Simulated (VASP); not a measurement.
All values below come from r2SCAN meta-GGA, VASP's PBE PAW potentials (set 64) (plane waves; VASP).

VASP ran on this input.

### POSCAR
```
Ge
1.0
  4.8782567109   0.0000000000   0.0000000000
 -2.4391283554   4.2246933501   0.0000000000
  0.0000000000   0.0000000000   2.7202877429
Ge
3
Direct
  0.0000000000   0.0000000000   1.0000000000
  0.3333330000   0.6666670000   0.5000000000
  0.6666670000   0.3333330000   0.5000000000
```

**INCAR**
```
LREAL  =  F
PSTRESS  =  150   ! kbar
EDIFFG  =  -0.01   ! ionic stop
LMIXTAU  =  T
IBRION  =  2   ! conjugate gradients
METAGGA  =  R2SCAN
SIGMA  =  0.1   ! width (eV)
ISMEAR  =  1   ! Methfessel-Paxton
NELM  =  100   ! most electronic steps
LASPH  =  T   ! aspherical one-centre terms
ALGO  =  Normal   ! blocked Davidson
SYSTEM  =  Ge
LCHARG  =  F
ISIF  =  3
EDIFF  =  1E-7
PREC  =  Accurate
NSW  =  40   ! most ionic steps
ENCUT  =  480   ! plane-wave cut-off (eV)
LMAXMIX  =  4
LWAVE  =  F
```

**KPOINTS**
```
Automatic
0
G
8 8 10
0 0 0
```

POTCAR, in this order: Ge_d (PBE.64 set). Program: vasp_std.

Energy and stress use the plane-wave basis of the starting cell.

Q: Predict the energy per atom (σ→0, without the pV term), volume per atom, band gap (on the k-mesh).

A: 
| Item | Result |
|---|---|
| energy per atom (σ→0) | -13.222 eV/atom |
| band gap (on the k-mesh) | none (metal, semimetal or under 0.01 eV) |
| volume per atom | 16.18 Å³/atom |

OSZICAR:
```
...
DAV:   3    -0.396652719436E+02    0.15752E-03   -0.25608E-04  3914   0.281E-01    0.134E-02
DAV:   4    -0.396652593961E+02    0.12548E-04   -0.61590E-05  3339   0.104E-01    0.388E-03
DAV:   5    -0.396652740300E+02   -0.14634E-04   -0.35909E-05  3002   0.383E-02    0.268E-03
DAV:   6    -0.396652816835E+02   -0.76534E-05   -0.34600E-06  2952   0.132E-02    0.129E-03
DAV:   7    -0.396652833787E+02   -0.16952E-05   -0.26752E-07  2592   0.358E-03    0.218E-04
DAV:   8    -0.396652835684E+02   -0.18979E-06   -0.34565E-08  1524   0.198E-03    0.401E-05
DAV:   9    -0.396652835918E+02   -0.23377E-07   -0.33251E-09  1512   0.768E-04
   8 F= -.35120453E+02 E0= -.35120582E+02  d E =0.172969E-05
```

F and E0 in the last line are enthalpies: they include the pV term, which the energy in the table leaves out.

The structure was generated: Ge was put into the omega type (P6/mmm), which need not be its known phase. This run relaxes it under an external pressure of 15 GPa. Symmetry was kept, so distortions that lower it aren't found.
